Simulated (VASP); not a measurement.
All values below come from PBE GGA, VASP's PBE PAW potentials (set 64) (plane waves; VASP 6.6.1).

A VASP calculation is set up with these files.

File KPOINTS:
```
Automatic mesh
0
Gamma
7 7 2
0 0 0
```

File POSCAR:
```
MoSe2
1.0
  1.6600515994  -2.8752941462   0.0000000000
  1.6600515994   2.8752941462   0.0000000000
  0.0000000000   0.0000000000  14.0405942085
Mo Se
2 4
Direct
  0.3333330000   0.6666670000   0.2500000000
  0.6666670000   0.3333330000   0.7500000000
  0.3333330000   0.6666670000   0.8690253248
  0.6666670000   0.3333330000   0.3690253248
  0.6666670000   0.3333330000   0.1309746752
  0.3333330000   0.6666670000   0.6309746752
```

INCAR:
```
IBRION  =  2   # conjugate gradients
LWAVE  =  F
LASPH  =  T
ISMEAR  =  0   # Gaussian
PREC  =  Accurate
LCHARG  =  F
NELM  =  100   # most electronic steps
ISIF  =  3   # ions, shape and volume
LMAXMIX  =  4   # l cut-off of mixed one-centre charges
LREAL  =  F   # projection in real space or not
SYSTEM  =  MoSe2
ALGO  =  Normal   # blocked Davidson
EDIFF  =  1E-6   # SCF stop (eV)
ENCUT  =  400   # plane-wave cut-off (eV)
SIGMA  =  0.05   # width (eV)
GGA  =  PE   # PBE
NSW  =  60
EDIFFG  =  -0.02
```

POTCAR, in this order: Mo_sv Se (PBE.64 set). Program: vasp_std.

Without a dispersion term in the relaxation, distances and binding between the weakly bound layers, chains or molecules are unreliable, and so is what depends on them.

**Question.** What does the run give for the energy per atom (σ→0)?

**Answer.** 
* **energy per atom (σ→0)**: -6661 meV/atom

### OSZICAR
```
...
DAV:   9    -0.399732131570E+02   -0.28086E-02   -0.16929E-01  1305   0.192E+00    0.933E-01
DAV:  10    -0.399683751298E+02    0.48380E-02   -0.36234E-02  1309   0.104E+00    0.136E-01
DAV:  11    -0.399687102495E+02   -0.33512E-03   -0.11509E-03  1207   0.188E-01    0.534E-02
DAV:  12    -0.399687451617E+02   -0.34912E-04   -0.35912E-04  1325   0.104E-01    0.153E-02
DAV:  13    -0.399687714003E+02   -0.26239E-04   -0.49234E-05  1195   0.355E-02    0.119E-02
DAV:  14    -0.399687741538E+02   -0.27536E-05   -0.11847E-05  1189   0.172E-02    0.233E-03
DAV:  15    -0.399687744766E+02   -0.32280E-06   -0.53649E-07   835   0.379E-03
   1 F= -.39968774E+02 E0= -.39968774E+02  d E =-.399688E+02
```

The compound is MoSe2 in the 2H layered structure. It was relaxed first, which changed the volume by +11 %. The start is the result of an earlier pass.
